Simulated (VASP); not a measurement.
Given:

```xyz
3
Lattice="0.0000 3.2880 3.2880 3.2880 0.0000 3.2880 3.2880 3.2880 0.0000" Properties=species:S:1:pos:R:3 pbc="T T T"
In     4.9320     4.9320     4.9320
In     1.6440     1.6440     1.6440
Au     0.0000     0.0000     0.0000
```

The numbers are results of PBE GGA, VASP's PBE PAW potentials (set 64) (plane waves; VASP), not measurements. Run with EDIFF = 1E-2, 400 eV cut-off, 7×7×7 Γ-centred mesh, first-order Methfessel-Paxton smearing of 0.10 eV, potentials In_d Au.

**Question.** Give the stress tensor in GPa (positive for a compressed cell).

**Answer.** 
```
3.88  0.00  0.00
0.00  3.88  0.00
0.00  0.00  3.88
```
The pressure is its mean diagonal, 3.88 GPa.

The structure comes from a computed database's In2Au entry (Fm-3m); how it stands against other phases isn't given here. The cell was not relaxed at this level. The run is one of a series of settings (EDIFF = 1E-2 against the base run), some of them coarse on purpose. The electron count is odd and the run is not spin-polarised, which forces a metal.
